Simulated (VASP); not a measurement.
Output of a VASP run:

**OUTCAR**
```
 ion  position               nearest neighbor table
   1  0.000  0.000  0.500-   3 2.49   4 2.49   4 2.49   3 2.49   4 2.49   3 2.49   2 2.73   2 2.73
  LATTYP: Found a hexagonal cell.
 ALAT       =     3.6002068675
 C/A-ratio  =     1.5139726625
 Subroutine PRICEL returns:
 Original cell was already a primitive cell.
 Subroutine GETGRP returns: Found 24 space group operations
The static configuration has the point symmetry D_3d.
 The point group associated with its full space group is D_6h.
The dynamic configuration has the point symmetry D_3d.
The overall configuration has the point symmetry D_3d.
 Subroutine INISYM returns: Found 24 space group operations
 Subroutine IBZKPT returns following result:
 Found     64 irreducible k-points:

 Following reciprocal coordinates:
            Coordinates               Weight
  0.000000  0.000000  0.000000      1.000000
  0.090909 -0.000000  0.000000      6.000000
  0.181818  0.000000  0.000000      6.000000
  0.272727  0.000000  0.000000      6.000000
  0.363636 -0.000000  0.000000      6.000000
  0.454545  0.000000  0.000000      6.000000
  0.090909  0.090909  0.000000      6.000000
  0.181818  0.090909  0.000000     12.000000
  0.272727  0.090909  0.000000     12.000000
  0.363636  0.090909  0.000000     12.000000
  0.454545  0.090909  0.000000      6.000000
  0.181818  0.181818  0.000000      6.000000
  0.272727  0.181818  0.000000     12.000000
  0.363636  0.181818  0.000000     12.000000
  0.272727  0.272727  0.000000      6.000000
  0.363636  0.272727  0.000000      6.000000
  0.000000  0.000000  0.142857      2.000000
  0.090909 -0.000000  0.142857     12.000000
  0.181818  0.000000  0.142857     12.000000
  0.272727  0.000000  0.142857     12.000000
  0.363636 -0.000000  0.142857     12.000000
  0.454545  0.000000  0.142857     12.000000
  0.090909  0.090909  0.142857     12.000000
  0.181818  0.090909  0.142857     24.000000
  0.272727  0.090909  0.142857     24.000000
  0.363636  0.090909  0.142857     24.000000
  0.454545  0.090909  0.142857     12.000000
  0.181818  0.181818  0.142857     12.000000
  0.272727  0.181818  0.142857     24.000000
  0.363636  0.181818  0.142857     24.000000
  0.272727  0.272727  0.142857     12.000000
  0.363636  0.272727  0.142857     12.000000
  0.000000  0.000000  0.285714      2.000000
  0.090909 -0.000000  0.285714     12.000000
  0.181818  0.000000  0.285714     12.000000
  0.272727  0.000000  0.285714     12.000000
  0.363636 -0.000000  0.285714     12.000000
  0.454545  0.000000  0.285714     12.000000
  0.090909  0.090909  0.285714     12.000000
  0.181818  0.090909  0.285714     24.000000
   k-points           NKPTS =     64   k-points in BZ     NKDIM =     64   number of bands    NBANDS=     25
   number of dos      NEDOS =    601   number of ions     NIONS =      4
   total plane-waves  NPLWV =  32928
   dimension x,y,z NGX =    28 NGY =   28 NGZ =   42
   dimension x,y,z NGXF=    56 NGYF=   56 NGZF=   84
   ions per type =               2   2
   PREC   = accura    normal or accurate (medium, high low for compatibility)
   ISTART =      0    job   : 0-new  1-cont  2-samecut
   ICHARG =      2    charge: 1-file 2-atom 10-const
   ISPIN  =      2    spin polarized calculation?
   LNONCOLLINEAR =      F non collinear calculations
   LSORBIT =      F    spin-orbit coupling
   INIWAV =      1    electr: 0-lowe 1-rand  2-diag
   ENCUT  =  520.0 eV  38.22 Ry    6.18 a.u.   6.69  6.69 10.13*2*pi/ulx,y,z
   NELM   =    100;   NELMIN=  2; NELMDL= -5     # of ELM steps
   EDIFF  = 0.1E-06   stopping-criterion for ELM
   LREAL  =      F    real-space projection
   NLSPLINE    = F    spline interpolate recip. space projectors
   LMAXMIX     =    4 max onsite mixed and CHGCAR
   VOSKOWN=      0    Vosko Wilk Nusair interpolation
   EDIFFG = 0.1E-05   stopping-criterion for IOM
   NSW    =      0    number of steps for IOM
...
```

OSZICAR:
```
       N       E                     dE             d eps       ncg     rms          rms(c)
DAV:   1     0.429984825847E+03    0.42998E+03   -0.22507E+04  6416   0.189E+03
DAV:   2     0.404271653210E+02   -0.38956E+03   -0.37641E+03  6510   0.537E+02
DAV:   3     0.106712450602E+02   -0.29756E+02   -0.28542E+02  8766   0.163E+02
DAV:   4     0.973426173631E+01   -0.93698E+00   -0.93254E+00  7386   0.279E+01
DAV:   5     0.971353733259E+01   -0.20724E-01   -0.20736E-01  8238   0.469E+00    0.151E+01
DAV:   6    -0.199096074560E+02   -0.29623E+02   -0.11570E+02  6404   0.136E+02    0.738E+00
DAV:   7    -0.114732949865E+02    0.84363E+01   -0.18086E+01  6754   0.406E+01    0.983E+00
DAV:   8    -0.106872678160E+02    0.78603E+00   -0.55151E+00  6646   0.285E+01    0.423E+00
DAV:   9    -0.107282070465E+02   -0.40939E-01   -0.38590E-01  6692   0.568E+00    0.169E+00
DAV:  10    -0.107004990740E+02    0.27708E-01   -0.82950E-02  6920   0.300E+00    0.975E-01
DAV:  11    -0.107170947492E+02   -0.16596E-01   -0.39146E-02  6621   0.226E+00    0.703E-01
DAV:  12    -0.107050181248E+02    0.12077E-01   -0.11320E-02  6503   0.117E+00    0.306E-01
DAV:  13    -0.107034370750E+02    0.15810E-02   -0.45829E-03  6747   0.708E-01    0.970E-02
DAV:  14    -0.107034465774E+02   -0.95025E-05   -0.98931E-04  7126   0.288E-01    0.489E-02
DAV:  15    -0.107033944989E+02    0.52079E-04   -0.84665E-05  6879   0.943E-02    0.431E-02
DAV:  16    -0.107033748637E+02    0.19635E-04   -0.78432E-05  6545   0.958E-02    0.238E-02
DAV:  17    -0.107033744109E+02    0.45276E-06   -0.87074E-06  6973   0.240E-02    0.138E-02
DAV:  18    -0.107033739018E+02    0.50913E-06   -0.45798E-06  6810   0.225E-02    0.402E-03
DAV:  19    -0.107033733746E+02    0.52719E-06   -0.76769E-07  5813   0.851E-03    0.146E-03
DAV:  20    -0.107033730340E+02    0.34059E-06   -0.97411E-08  3296   0.351E-03    0.765E-04
DAV:  21    -0.107033731876E+02   -0.15358E-06   -0.20684E-08  3276   0.140E-03    0.191E-04
DAV:  22    -0.107033732399E+02   -0.52299E-07   -0.26152E-09  3264   0.516E-04
   1 F= -.10703373E+02 E0= -.10703373E+02  d E =0.000000E+00  mag=     5.7095
       N       E                     dE             ncg
```

**OUTCAR**
```
------------------------ aborting loop because EDIFF is reached ----------------------------------------
  FORCE on cell =-STRESS in cart. coord.  units (eV):
  Direction    XX          YY          ZZ          XY          YZ          ZX
  --------------------------------------------------------------------------------------
  Total        0.1374689      0.1374689      0.1719860      0.0000000     -0.0000000      0.0000000
  in kB        3.5998466      3.5998456      4.5037318      0.0000000     -0.0000000      0.0000000
  external PRESSURE =       3.9011413 kB  Pullay stress =       0.0000000 kB
  volume of cell :       61.18
      direct lattice vectors                 reciprocal lattice vectors
     1.800103630 -3.117870493  0.000000000     0.277761786 -0.160365865  0.000000000
     1.800103630  3.117870493  0.000000000     0.277761786  0.160365865  0.000000000
     0.000000000  0.000000000  5.450614777     0.000000000  0.000000000  0.183465543
 POSITION                                       TOTAL-FORCE (eV/Angst)
 -----------------------------------------------------------------------------------
      0.00000      0.00000      2.72531         0.000000      0.000000      0.000000
      0.00000      0.00000      0.00000         0.000000      0.000000      0.000000
      1.80010      1.03929      1.36265         0.000000      0.000000      0.000000
      1.80010     -1.03929      4.08796        -0.000000     -0.000000     -0.000000
 -----------------------------------------------------------------------------------
    total drift:                               -0.000000      0.000000      0.000000
  FREE ENERGIE OF THE ION-ELECTRON SYSTEM (eV)
  ---------------------------------------------------
  free  energy   TOTEN  =       -10.7033732399 eV

  energy  without entropy=      -10.7033732399  energy(sigma->0) =      -10.70337324

 total charge

# of ion       s       p       d       tot
------------------------------------------
    1        0.302   6.283   5.169  11.754
    2        0.302   6.283   5.169  11.754
    3        1.210   1.566   0.067   2.844
    4        1.210   1.566   0.067   2.844
--------------------------------------------------
tot          3.024  15.700  10.472  29.196

 magnetization (x)

# of ion       s       p       d       tot
------------------------------------------
    1        0.019   0.026   2.894   2.940
    2        0.019   0.026   2.894   2.940
    3       -0.002  -0.130   0.007  -0.125
    4       -0.002  -0.130   0.007  -0.125
--------------------------------------------------
tot          0.034  -0.208   5.803   5.629

 Electric field gradients after diagonalization (V/A^2)
 (convention: |V_zz| > |V_xx| > |V_yy|)
----------------------------------------------------------------------
 ion       V_xx      V_yy      V_zz     asymmetry (V_yy - V_xx)/ V_zz
----------------------------------------------------------------------
   1      22.434    22.425   -44.859       0.000
   2      22.434    22.425   -44.859       0.000
   3     -10.102   -10.102    20.204       0.000
   4     -10.102   -10.102    20.204       0.000
```
(Selected blocks of OUTCAR.)

### POSCAR
```
MnAs
1
    1.8001036298    -3.1178704930     0.0000000000
    1.8001036298     3.1178704930     0.0000000000
    0.0000000000     0.0000000000     5.4506147769
Mn As
2 2
Direct
  0.0000000000   0.0000000000   0.5000000000
  0.0000000000   0.0000000000   0.0000000000
  0.3333330000   0.6666670000   0.2500000000
  0.6666670000   0.3333330000   0.7500000000
```

Write an INCAR and KPOINTS that could have produced this output.

Several could match; the one computed here: the input of the run itself, revTPSS meta-GGA, plane waves, VASP's PBE PAW potentials (set 64).

### KPOINTS_OPT
```
k-points along high-symmetry lines
6
Line-mode
Reciprocal
  0.000000   0.000000   0.000000 ! GAMMA
  0.000000   0.500000   0.000000 ! M

  0.000000   0.500000   0.000000 ! M
 -0.333333   0.666667   0.000000 ! K

 -0.333333   0.666667   0.000000 ! K
  0.000000   0.000000   0.000000 ! GAMMA

  0.000000   0.000000   0.000000 ! GAMMA
  0.000000   0.000000   0.500000 ! A

  0.000000   0.000000   0.500000 ! A
  0.000000   0.500000   0.500000 ! L

  0.000000   0.500000   0.500000 ! L
 -0.333333   0.666667   0.500000 ! H

 -0.333333   0.666667   0.500000 ! H
  0.000000   0.000000   0.500000 ! A

  0.000000   0.500000   0.500000 ! L
  0.000000   0.500000   0.000000 ! M

 -0.333333   0.666667   0.500000 ! H
 -0.333333   0.666667   0.000000 ! K
```

KPOINTS:
```
Automatic mesh
0
Gamma
11 11 7
0 0 0
```

### INCAR
```
ALGO=Normal
EDIFF=1E-7
ENCUT=520
ISIF=2
ISMEAR=-5
ISPIN=2
LASPH=.True.
LCHARG=.False.
LEFG=.True.
LMAXMIX=4
LMIXTAU=.True.
LORBIT=11
LREAL=.False.
LWAVE=.False.
MAGMOM=2*2.9 2*-0.1
METAGGA=RTPSS
NEDOS=601
NELM=100
PREC=Accurate
SYSTEM=MnAs
```

POTCAR, in this order: Mn_pv As (PBE.64 set). Program: vasp_std.

For a metal the tetrahedron method with Blöchl corrections gives inexact stress and forces.

The compound is MnAs in the NiAs type structure. It was relaxed first, which changed the volume by -10 %.
